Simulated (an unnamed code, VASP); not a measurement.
**Cross-check of SnPt between VASP and the unnamed code**

Wanted: the spread between two codes on one cell, functional and k mesh. The cell is generated by rule, not measured, and may not be a known phase. The cell is taken from a series of runs on this material, whose earlier steps may have relaxed, scaled, displaced or heated it; both programs get it as it stands.

Calculated with the unnamed code; plane waves, with VASP 6.6.1 beside it; LDA.

The structure was built from a prototype and need not be the compound's stable phase.

## (1) The starting structure

It takes space group P6_3/mmc (No. 194, hexagonal). Conventional cell: a = 4.553 Å, b = 4.553 Å, c = 5.256 Å, α = 90.00°, β = 90.00°, γ = 120.00°. Nearest to Pt lie 5 Sn at 2.63 Å. Nearest to Sn lie 5 Pt at 2.63 Å. Farther neighbours are not listed.

## (2) the unnamed code: zone-centre phonons, LDA

The unnamed code runs on its default PAW (the set named soft_2) files.

Second derivatives magnify differences that forces hide, and they need a tight electronic threshold.

Input file input.yaml:

```yaml
crystal:
  lattice:
    - [4.5527016667, 3.0308e-06, 0.0]
    - [-2.2763534581, 3.9427537838, 0.0]
    - [0.0, 0.0, 5.2561365379]
  atoms:
    - { symbol: Pt, position: [0.3333333333, 0.6666666667, -0.0625] }
    - { symbol: Pt, position: [0.6666666667, 0.3333333333, 0.4375] }
    - { symbol: Sn, position: [0.3333333333, 0.6666666667, 0.4375] }
    - { symbol: Sn, position: [0.6666666667, 0.3333333333, 0.9375] }
kpoints:
  mp_grid: { grid: [10, 10, 8] }
hamiltonian:
  xc: lda
scf:
  occupations: { method: methfessel_paxton, width: 0.15 }
output:
  eigenvalues: true
phonons:
  method: dfpt
```

Launch:

```sh
> dft run input.yaml --threads 4 --pin off --max-ram 7168MiB --backend cpu --events-out ev --progress --plain --runs-dir out
```

Numbers of over 12 decimals in the logs are rounded to 6 here.

What it wrote:

```text
Engine: dft, aarch64-unknown-linux-gnu
Pseudopotentials: kind: paw
Pseudopotential: Pt, paw, valence charge 18, recommended cutoff 420 eV (normal), Pt.paw
Pseudopotential: Sn, paw, valence charge 14, recommended cutoff 420 eV (normal), Sn.paw
Functional definition: SPW92
  exchange = slater_x
  correlation = pw_c
Crystal: 4 atoms, lattice volume = 94.349 Å³
Basis set: ecut = 420 eV, 1847 PW (Γ), exchange–correlation on 64×64×80 points (8 copies of the dense FFT grid, shifted against one another)
Bands: 39, of which v1, the nominal top of the filled ones, is band 32 counted from 1 (31 counted from 0)
Symmetry: 24 space group operations
k-points: 227 of 800 (irreducible under 2 space group operations, time reversal used)
Non-local potential: Pt, projectors of the file, l = 0: 3, l = 1: 2, l = 2: 2, l = 3: 1
Non-local potential: Sn, projectors of the file, l = 0: 2, l = 1: 2, l = 2: 2, l = 3: 2
PAW form: soft (Blöchl's): semilocal exchange-correlation on the pseudo side does not see the compensation charge
PAW frozen core: Pt, regenerated for the run's functional, and the local potential with it (the file was generated under x = pbe(κ = 0.804, μ = 0.219515), c = pbe(β = 0.066725))
PAW frozen core: Sn, regenerated for the run's functional, and the local potential with it (the file was generated under x = pbe(κ = 0.804, μ = 0.219515), c = pbe(β = 0.066725))
PAW one-centre angular grid: Pt, 590 points (default); XC on 64 Gauss nodes
PAW one-centre angular grid: Sn, 590 points (default); XC on 64 Gauss nodes
Initial density: superposition of atomic densities (neutral atoms: chi_scale 0, normalization atom), corrected by the library's trained network
Initial wavefunctions: pseudopotential atomic-orbital guess
Functional: x = slater, c = lda
SCF iter   1: F=—  HF=-36249.841096 eV  |F-HF|=—  |Δ(HF+E_count)|=         —  Δρ=7.74e-3  dr2=3.84e-2  ethr=1.77e-3  ⟨swp⟩=6.6  Hψ=35369  notcnv=0  defer=15
preconditioner: auto → LDOS  [metal: Δε(μ)=0.019 eV  Ē_g=15.192 eV  σ=0.150 eV  W_gap=0.11  n_scr=22 (ndim 8)  ℏωp=26.5 eV  f_vac=0.091  D(μ)=2.68/eV (n_scr^D=20)  β→1.0]
SCF iter   2: F=—  HF=-36249.834119 eV  |F-HF|=—  |Δ(HF+E_count)|=   6.98e-3  S|Δr|=    0.00e0  Δρ=3.60e-3  dr2=9.18e-3  ethr=5.99e-5  ⟨swp⟩=2.0  Hψ=17114  notcnv=0  defer=185
SCF iter   3: F=—  HF=-36249.828278 eV  |F-HF|=—  |Δ(HF+E_count)|=   5.84e-3  S|Δr|=    0.00e0  Δρ=7.04e-4  dr2=3.09e-4  ethr=1.43e-5  ⟨swp⟩=2.0  Hψ=13780  notcnv=0  defer=185
SCF iter   4: F=—  HF=-36249.828177 eV  |F-HF|=—  |Δ(HF+E_count)|=   1.01e-4  S|Δr|=    0.00e0  Δρ=1.20e-4  dr2=1.43e-5  ethr=4.83e-7  ⟨swp⟩=2.5  Hψ=13199  notcnv=0  defer=185
SCF iter   5: F=—  HF=-36249.828175 eV  |F-HF|=—  |Δ(HF+E_count)|=   2.42e-6  S|Δr|=    0.00e0  Δρ=1.86e-5  dr2=2.19e-7  ethr=2.23e-8  ⟨swp⟩=2.0  Hψ=11600  notcnv=0  defer=185
SCF iter   6: F=—  HF=-36249.828173 eV  |F-HF|=—  |Δ(HF+E_count)|=   2.02e-6  S|Δr|=    0.00e0  Δρ=3.33e-6  dr2=9.37e-9  ethr=3.41e-10  ⟨swp⟩=2.1  Hψ=11851  notcnv=0  defer=185
SCF iter   7: F=—  HF=-36249.828173 eV  |F-HF|=—  |Δ(HF+E_count)|=   1.48e-9  S|Δr|=    0.00e0  Δρ=1.42e-6  dr2=1.75e-9  ethr=1.46e-11  ⟨swp⟩=2.1  Hψ=15193  notcnv=0  defer=185
SCF iter   8: F=—  HF=-36249.828173 eV  |F-HF|=—  |Δ(HF+E_count)|=  3.35e-10  S|Δr|=    0.00e0  Δρ=2.29e-7  dr2=4.59e-11  ethr=2.74e-12  ⟨swp⟩=2.0  Hψ=10994  notcnv=0  defer=185
SCF iter   9: F=-36249.828173 eV  HF=-36249.828173 eV  |F-HF|=2.18e-11  |Δ(HF+E_count)|=  7.28e-12  S|Δr|=    0.00e0  Δρ=1.85e-8  dr2=2.58e-13  ethr=1.00e-12  ⟨swp⟩=10.8  Hψ=44621  notcnv=0
SCF 1 converged in 9 iterations: F = -36249.828173 eV  dr2 = 2.58e-13
  greatest PAW one-centre occupation: 1.000 electrons in one spin orbital (limit 2), on the Pt atom at site 1 (counted from 0), in its partial waves of l = 0
DFPT response loops at Γ: preconditioner auto → Kerker (q_TF=auto, 2.557 Å⁻¹) (partly filled bands, converged f_vac=0.090); β = 1.00, the filter's whole step (`scf.mixing.beta` (0.50) is not read by the response loops under this deck's `scf.mixing.preconditioner`; to damp them name `kerker` or `kerker_dos`, under which they read `scf.mixing.beta`, and type it under 1.00, their step now; both keys bind the ground state too); Broyden in place of MSR1
SCF converged after 9 iterations
Stability not checked: this state was not tested for a lower state beside it, because cold or Methfessel-Paxton smearing, or corrected tetrahedra, fill the levels in a way that the test cannot read (fill_not_monotonic; see scf.lower_state_search)
Free energy (F): -36249.828173 eV
Harris-Foulkes:  -36249.828173 eV  (|F-HF|=2.18e-11)
Internal energy: -36249.825227 eV  (E = F + TS)
E sigma→0 (E₀):  -36249.827436 eV
Entropy (-TS):   -0.002946 eV (-0.736 meV/atom)
Fermi energy:    12.518347 eV
--- Per-component energies (eV) ---
  E_band       = -754.395986
  E_kinetic    = 1661.836341
  E_local      = -6690.011124  (includes V_loc(G=0)·N_el)
  E_nonlocal   = 361.569663
  E_hartree    = 3014.638528
  E_xc         = -1279.109622
  E_vxc        = -803.497436  (∫ρ·V_xc dr)
  E_paw        = -26353.031369  (= ΣΔE_a)
  E_vpaw       = -1313.570851  (= ΣTr[D̂ρ^β])
  E_aug_tail   = 0.000345  (compensation charges beyond the density's cutoff)
  E_ewald      = -6967.495524
  E_core_change = 1.777535  (= ΣΔE_core)
  E_smearing   = -0.002946  (= −TS)
  E_closure    = 0.000000  (closes the sum)
  Σ components = -36249.828173   (vs F -36249.828173, Δ=0.00e0)
--- Band table (eV; the first three rows and the last of 227) ---
  k-point 0: bands = [... 28 lower, 10.0901, 10.0901, 11.9065, 14.1985, 14.1985, 14.6811, 15.7473, 17.7379, ... 3 higher]
  k-point 1: bands = [... 28 lower, 10.1023, 10.1023, 12.7922, 14.3252, 14.3252, 14.6647, 15.4001, 17.7437, ... 3 higher]
  k-point 2: bands = [... 28 lower, 10.1104, 10.1104, 14.3261, 14.6925, 14.6925, 14.7743, 14.9025, 17.4234, ... 3 higher]
  k-point 226: bands = [... 28 lower, 10.1797, 10.2398, 10.9755, 11.3324, 12.4797, 13.8384, 14.5427, 15.3516, ... 3 higher]
--- Phonons (Γ-DFPT): 4 representative perturbations + reference, on 227 of 800 k-points (Σ response iterations 12) ---
  k mesh reduced under 2 symmetry operations, with k and −k counted as one. Each operation leaves every solved perturbation unchanged. A smaller set is not used because it would not reduce the number of displacements times k-points to solve
  ASR residual: 6.735e-5 → 0.000e0 eV/Å²; symmetrization residual: 2.917e-4 eV/Å²
  ASR residual per site (eV/Å²): 5.29e-5 5.29e-5 6.74e-5 6.74e-5
  Γ frequencies (cm⁻¹): -73.59 -32.94 -32.94 0.00 0.00 0.00 168.90 168.90 171.43 180.19 180.19 201.64
  non-analytic LO–TO correction: not included (Born effective charges unavailable; polar crystals: no LO–TO splitting at Γ)
```

The job ended after 4.1 min (4 threads of Arm Neoverse N1, shared host).

(Continued in part 2 of 2.)

[Lines on the potential files, build, host, timing and source positions are cut from VASP's logs without a mark.]

[Logs are printed without paths, hosts, clocks, repeated set-up lines and the standing remarks that a program may print on its own settings, such as how far it seeks lower states.]

[Hosts, paths, dates, database ids (printed as entryN), source tags and the programs' standing remarks are cut or masked in the printed files.]

[VASP runs that did not converge can be left out without a line of their own.]
